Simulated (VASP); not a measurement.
Data:

```xyz
14
Lattice="2.8821 0.0000 0.0000 0.0000 4.0759 0.0000 0.0000 0.0000 29.2767" Properties=species:S:1:pos:R:3 pbc="T T T"
Ga     1.4411     0.0000     8.5245
Ga     1.4411     2.0380    10.5624
Ga     1.4411     0.0000    12.6004
Ga     1.4411     2.0380    14.6384
Ga     1.4411     0.0000    16.6763
Ga     1.4411     2.0380    18.7143
Ga     1.4411     0.0000    20.7523
Co     0.0000     2.0380     8.5245
Co     0.0000     0.0000    10.5624
Co     0.0000     2.0380    12.6004
Co     0.0000     0.0000    14.6384
Co     0.0000     2.0380    16.6763
Co     0.0000     0.0000    18.7143
Co     0.0000     2.0380    20.7523
```

Calculation: PBE GGA, VASP's PBE PAW potentials (set 64) (plane waves; VASP). Settings: PREC = Normal, EDIFF = 1E-5, 400 eV cut-off, 10×7×1 Γ-centred mesh, first-order Methfessel-Paxton smearing of 0.10 eV, potentials Ga_d Co.

Question: The ions are relaxed. Predict the relaxed structure.

Answer: 
```xyz
14
Lattice="2.8821 0.0000 0.0000 0.0000 4.0759 0.0000 0.0000 0.0000 29.2767" Properties=species:S:1:pos:R:3 pbc="T T T"
Ga     1.4411     4.0759     8.3269
Ga     1.4411     2.0380    10.5644
Ga     1.4411     4.0759    12.5924
Ga     1.4411     2.0380    14.6384
Ga     1.4411     4.0759    16.6844
Ga     1.4411     2.0380    18.7123
Ga     1.4411     0.0000    20.9498
Co     2.8821     2.0380     8.6452
Co     0.0000     4.0759    10.6075
Co     0.0000     2.0380    12.6260
Co     0.0000     4.0759    14.6384
Co     0.0000     2.0380    16.6508
Co     0.0000     0.0000    18.6692
Co     0.0000     2.0380    20.6315
```

Question: How much energy does the relaxation gain?

Answer: The energy (σ→0) changes by -23.8 meV/atom, in 12 ionic steps.

The cell is a thin slab with vacuum, built from CoGa (CsCl type): (110) face. The run is not spin-polarised, so no magnetic state was tried.
